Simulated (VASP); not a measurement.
# ZrBr3 (P4mm) in VASP: single point with PBE

Aim: the single point of ZrBr3 with PBE.

Program: VASP 6.6.1. These are calculated values, not measurements. Logs are shortened: lines on timing, memory, paths and dates and some standing lists are left out, and cuts for length are marked.

## (1) The cell of the first run

It takes space group P4mm (No. 99, tetragonal). The conventional cell has a = 3.980 Å, b = 3.980 Å, c = 9.217 Å, α = 90.00°, β = 90.00°, γ = 90.00°. Zr (site symmetry 4mm) has 1 Br at 2.10 Å within 2.8 Å. Br (site symmetry 2mm) has 6 Br at 2.81 to 3.14 Å within 3.7 Å. Within 2.8 Å of Br (site symmetry 4mm) lie 1 Zr at 2.10 Å.

The cell was generated, and may not be a known phase.

## (2) Single point, PBE

Input file INCAR:

```
SYSTEM = ZrBr3
  PREC = Accurate
  ENCUT = 500
  EDIFF = 1E-6
  ISMEAR = 0
  SIGMA = 0.1
  LREAL = .False.
  LASPH = .True.
  NELM = 120
  ALGO = Normal
  ISIF = 2
  LWAVE = .False.
  LCHARG = .True.
  GGA = PE
  LELF = .True.
  LVHAR = .True.
  NBANDS = 24
  GGA_COMPAT = .False.
```

Input file KPOINTS:

```
Automatic mesh
0
Gamma
  4 4 2
  0 0 0
```

Input file POSCAR:

```
ZrBr3
1.0
    3.9797565800      0.0000000000      0.0000000000
    0.0000000000      3.9797565800      0.0000000000
    0.0000000000      0.0000000000      9.2165488000
Zr Br
1 3
Direct
    0.5000000000      0.5000000000      0.2162271500
    0.5000000000      0.0000000000      0.7073934500
    0.0000000000      0.5000000000      0.7073934500
    0.5000000000      0.5000000000      0.4441401800
```

Potentials or basis: VASP PAW PBE potentials, release 64 (Zr_sv, Br).

Started as:

```sh
$ cat potpaw_PBE.64/Zr_sv/POTCAR potpaw_PBE.64/Br/POTCAR > POTCAR
$ mpirun -np 1 vasp_std > vasp.out
```

OUTCAR:

```text
SYSTEM = ZrBr3
   PREC = Accurate
   ENCUT = 500
   EDIFF = 1E-6
   ISMEAR = 0
   LREAL = .False.
   LASPH = .True.
   NELM = 120
   ISIF = 2
   GGA = PE

 ion  position               nearest neighbor table
   1  0.500  0.500  0.216-   4 2.10
   2  0.500  0.000  0.707-
   3  0.000  0.500  0.707-
   4  0.500  0.500  0.444-   1 2.10

  LATTYP: Found a simple tetragonal cell.
 ALAT       =     3.9797565800
 C/A-ratio  =     2.3158574186

  Lattice vectors:

 A1 = (   3.9797565800,   0.0000000000,   0.0000000000)
 A2 = (   0.0000000000,   3.9797565800,   0.0000000000)
 A3 = (   0.0000000000,   0.0000000000,   9.2165488000)

Analysis of symmetry for initial positions (statically):
=====================================================================
 Subroutine PRICEL returns:
 Original cell was already a primitive cell.

 Routine SETGRP: Setting up the symmetry group for a
 simple tetragonal supercell.

 Subroutine GETGRP returns: Found  8 space group operations
 (whereof  8 operations were pure point group operations)
 out of a pool of 16 trial point group operations.

The static configuration has the point symmetry C_4v.

Analysis of symmetry for dynamics (positions and initial velocities):
=====================================================================
 Subroutine PRICEL returns:
 Original cell was already a primitive cell.

 Routine SETGRP: Setting up the symmetry group for a
 simple tetragonal supercell.

 Subroutine GETGRP returns: Found  8 space group operations
 (whereof  8 operations were pure point group operations)
 out of a pool of 16 trial point group operations.

The dynamic configuration has the point symmetry C_4v.

 Subroutine INISYM returns: Found  8 space group operations
 (whereof  8 operations are pure point group operations),
 and found     1 'primitive' translations

----------------------------------------------------------------------------------------

                                     Primitive cell

  volume of cell :     145.9760

  direct lattice vectors                    reciprocal lattice vectors
     3.979756580  0.000000000  0.000000000     0.251271649  0.000000000  0.000000000
     0.000000000  3.979756580  0.000000000     0.000000000  0.251271649  0.000000000
     0.000000000  0.000000000  9.216548800     0.000000000  0.000000000  0.108500483

  length of vectors
     3.979756580  3.979756580  9.216548800     0.251271649  0.251271649  0.108500483

  position of ions in fractional coordinates (direct lattice)
     0.500000000  0.500000000  0.216227150
     0.500000000  0.000000000  0.707393450
     0.000000000  0.500000000  0.707393450
     0.500000000  0.500000000  0.444140180

  ion indices of the primitive-cell ions
   primitive index   ion index
                 1           1
                 2           2
                 3           3
                 4           4

----------------------------------------------------------------------------------------

 KPOINTS: Automatic mesh

Automatic generation of k-mesh.
 Grid dimensions read from file:
 generate k-points for:    4    4    2

 Generating k-lattice:

  Cartesian coordinates                     Fractional coordinates (reciprocal lattice)
     0.062817912  0.000000000  0.000000000     0.250000000  0.000000000  0.000000000
     0.000000000  0.062817912  0.000000000     0.000000000  0.250000000  0.000000000
     0.000000000  0.000000000  0.054250242     0.000000000  0.000000000  0.500000000

  Length of vectors
     0.062817912  0.062817912  0.054250242

  Shift w.r.t. Gamma in fractional coordinates (k-lattice)
     0.000000000  0.000000000  0.000000000

 Subroutine IBZKPT returns following result:
 ===========================================

 Found     12 irreducible k-points:

 Following reciprocal coordinates:
            Coordinates               Weight
  0.000000  0.000000  0.000000      1.000000
  0.250000  0.000000  0.000000      4.000000
  0.500000  0.000000  0.000000      2.000000
  0.250000  0.250000  0.000000      4.000000
  0.500000  0.250000  0.000000      4.000000
  0.500000  0.500000  0.000000      1.000000
  0.000000  0.000000  0.500000      1.000000
  0.250000  0.000000  0.500000      4.000000
  0.500000  0.000000  0.500000      2.000000
  0.250000  0.250000  0.500000      4.000000
  0.500000  0.250000  0.500000      4.000000
  0.500000  0.500000  0.500000      1.000000
   k-points           NKPTS =     12   k-points in BZ     NKDIM =     12   number of bands    NBANDS=     24
   number of dos      NEDOS =    301   number of ions     NIONS =      4
   total plane-waves  NPLWV =  63000
   dimension x,y,z NGX =    30 NGY =   30 NGZ =   70
   dimension x,y,z NGXF=    60 NGYF=   60 NGZF=  140
   ions per type =               1   3
   NGX,Y,Z   is equivalent  to a cutoff of  12.53, 12.53, 12.63 a.u.
   NGXF,Y,Z  is equivalent  to a cutoff of  25.06, 25.06, 25.25 a.u.
 SYSTEM =  ZrBr3
   PREC   = accura    normal or accurate (medium, high low for compatibility)
   ISTART =      0    job   : 0-new  1-cont  2-samecut
   ICHARG =      2    charge: 1-file 2-atom 10-const
   ISPIN  =      1    spin polarized calculation?
   LNONCOLLINEAR =      F non collinear calculations
   LSORBIT =      F    spin-orbit coupling
   LASPH  =      T    aspherical Exc in radial PAW
   ENCUT  =  500.0 eV  36.75 Ry    6.06 a.u.   7.26  7.26 16.80*2*pi/ulx,y,z
   NELM   =    120;   NELMIN=  2; NELMDL= -5     # of ELM steps
   EDIFF  = 0.1E-05   stopping-criterion for ELM
   LREAL  =      F    real-space projection
   EDIFFG = 0.1E-04   stopping-criterion for IOM
   NSW    =      0    number of steps for IOM
   IBRION =     -1    ionic relax: 0-MD 1-quasi-New 2-CG
   NFREE  =      0    steps in history (QN), initial steepest desc. (CG)
   ISIF   =      2    stress and relaxation
   ISYM   =      2    0-nonsym 1-usesym 2-fastsym
   POTIM  = 0.5000    time-step for ionic-motion
   TEBEG  =    0.0;   TEEND  =   0.0 temperature during run
   PSTRESS=    0.0 pullay stress
   NELECT =      33.0000    total number of electrons
   NUPDOWN=      -1.0000    fix difference up-down
   EMIN   =  10.00;   EMAX   =-10.00  energy-range for DOS
   EFERMI =   0.00;   METHOD = LEGACY
   ISMEAR =     0;   SIGMA  =   0.10  broadening in eV -4-tet -1-fermi 0-gaus
   EFERMI_NEDOS =   21; number of points for ismear=-14 and -15
   IALGO  =     38    algorithm
   IMIX   =      4    mixing-type and parameters
     AMIX     =   0.40;   BMIX     =  1.00
     AMIX_MAG =   1.60;   BMIX_MAG =  1.00
  volume/ion in A,a.u.               =      36.49       246.27
  Fermi-wavevector in a.u.,A,eV,Ry     =   0.997284  1.884594 13.532031  0.994576
  Thomas-Fermi vector in A             =   2.129430
   LORBIT       =      0    0 simple, 1 ext, 2 COOP (PROOUT), +10 PAW based schemes
   GGA     = PE    functional components
   LHFCALC =     F    Hartree Fock is set to
   AEXX    =    0.0000 exact exchange contribution
   IVDW    =     0    specifies the selected vdW correction
   LEPSILON=     F    determine dielectric tensor
   LRPA    =     F    only Hartree local field effects (RPA)
 non-spin polarized calculation
 Gauss-broadening in eV      SIGMA  =   0.10
  energy-cutoff  :      500.00
  volume of cell :      145.98
 maximum number of plane-waves:      3716
 NGX is ok and might be reduce to    30
   NGX = 15   NGY = 15   NGZ = 33

 number of electron      32.9999997 magnetization

 Free energy of the ion-electron system (eV)
  ---------------------------------------------------
  ext. energy  EPLUGINS =         0.00000000
  ---------------------------------------------------
  free energy    TOTEN  =       -10.16894936 eV

  energy without entropy =      -10.12752723  energy(sigma->0) =      -10.14823829

 E-fermi :   2.3061     XC(G=0):  -7.7594

 val. band max:        2.2887444660   @ k =   0.5000   0.2500   0.0000
 cond. band min:       2.3510890466   @ k =   0.5000   0.2500   0.0000
 fundamental gap:      0.0623445806
 Fermi energy:         2.3061398007

 k-point     1 :       0.0000    0.0000    0.0000
  band No.  band energies     occupation
      1     -47.7406      2.00000
      2     -26.4912      2.00000
      3     -25.5900      2.00000
      4     -25.5900      2.00000
      5     -14.8639      2.00000
      6     -13.8544      2.00000
[... 16 lines left out ...]
     23       6.4087      0.00000
     24       7.4791      0.00000

 k-point     2 :       0.2500    0.0000    0.0000
  band No.  band energies     occupation
      1     -47.7395      2.00000
      2     -26.4886      2.00000
      3     -25.6150      2.00000
      4     -25.5881      2.00000
      5     -14.5748      2.00000
      6     -13.7179      2.00000
[... 16 lines left out ...]
     23       7.3480      0.00000
     24       7.5412      0.00000

 k-point     3 :       0.5000    0.0000    0.0000
  band No.  band energies     occupation
      1     -47.7383      2.00000
      2     -26.4860      2.00000
      3     -25.6398      2.00000
      4     -25.5862      2.00000
      5     -14.2376      2.00000
      6     -13.1136      2.00000
[... 16 lines left out ...]
     23       4.9835      0.00000
     24       8.4308      0.00000
[... 190 lines left out ...]
 k-point    11 :       0.5000    0.2500    0.5000
  band No.  band energies     occupation
      1     -47.7372      2.00000
      2     -26.4835      2.00000
      3     -25.6375      2.00000
      4     -25.6108      2.00000
      5     -14.1276      2.00000
      6     -12.9922      2.00000
[... 16 lines left out ...]
     23       5.2078      0.00000
     24       7.7454      0.00000

 k-point    12 :       0.5000    0.5000    0.5000
  band No.  band energies     occupation
      1     -47.7360      2.00000
      2     -26.4810      2.00000
      3     -25.6352      2.00000
      4     -25.6352      2.00000
      5     -14.0109      2.00000
      6     -12.8616      2.00000
[... 16 lines left out ...]
     23       5.6383      0.00000
     24       6.3802      0.00000

------------------------ aborting loop because EDIFF is reached ----------------------------------------

  FORCE on cell =-STRESS in cart. coord.  units (eV):
  Direction    XX          YY          ZZ          XY          YZ          ZX
  --------------------------------------------------------------------------------------
  -------------------------------------------------------------------------------------
  Total        1.6864221      1.6864221     20.3884680      0.0000000      0.0000000      0.0000000
  in kB       18.5095358     18.5095358    223.7761670      0.0000000      0.0000000      0.0000000
  external PRESSURE =      86.9317462 kB  Pullay stress =       0.0000000 kB

 VOLUME and BASIS-vectors are now :
 -----------------------------------------------------------------------------
  energy-cutoff  :      500.00
  volume of cell :      145.98
      direct lattice vectors                 reciprocal lattice vectors
     3.979756580  0.000000000  0.000000000     0.251271649  0.000000000  0.000000000
     0.000000000  3.979756580  0.000000000     0.000000000  0.251271649  0.000000000
     0.000000000  0.000000000  9.216548800     0.000000000  0.000000000  0.108500483

 POSITION                                       TOTAL-FORCE (eV/Angst)
 -----------------------------------------------------------------------------------
      1.98988      1.98988      1.99287         0.000000      0.000000     -8.321800
      1.98988      0.00000      6.51973         0.000000      0.000000      0.844495
      0.00000      1.98988      6.51973         0.000000      0.000000      0.844495
      1.98988      1.98988      4.09344         0.000000     -0.000000      6.632809
 -----------------------------------------------------------------------------------
    total drift:                                0.000000      0.000000     -0.000440

  FREE ENERGIE OF THE ION-ELECTRON SYSTEM (eV)
  ---------------------------------------------------
  free  energy   TOTEN  =       -10.1689493605 eV

  energy  without entropy=      -10.1275272266  energy(sigma->0) =      -10.14823829
```

Wall time 80 s (1 thread of Intel Xeon 8481C, shared host); peak memory 0.25 GiB.

Results:

```
Free energy            : -10.1689 eV
Pressure               : 8.7 GPa
Largest force          : 8.322 eV/Å
Band gap on the k mesh : zero (an odd number of electrons rules out a gap without spin polarisation)
```

Forces in eV/Å, atoms in the order of the input:
```
Zr   0.000  0.000 -8.322
Br   0.000  0.000  0.844
Br   0.000  0.000  0.844
Br   0.000  0.000  6.633
```

Caveat: the k points lie up to 0.39 Å⁻¹ apart, too coarse for converged energies and pressures of a metal; an odd number of electrons without spin polarisation forces a metal; a magnetic or distorted state may lie lower.

The gap in the log of VASP goes by the Fermi energy; the results here count the filled bands.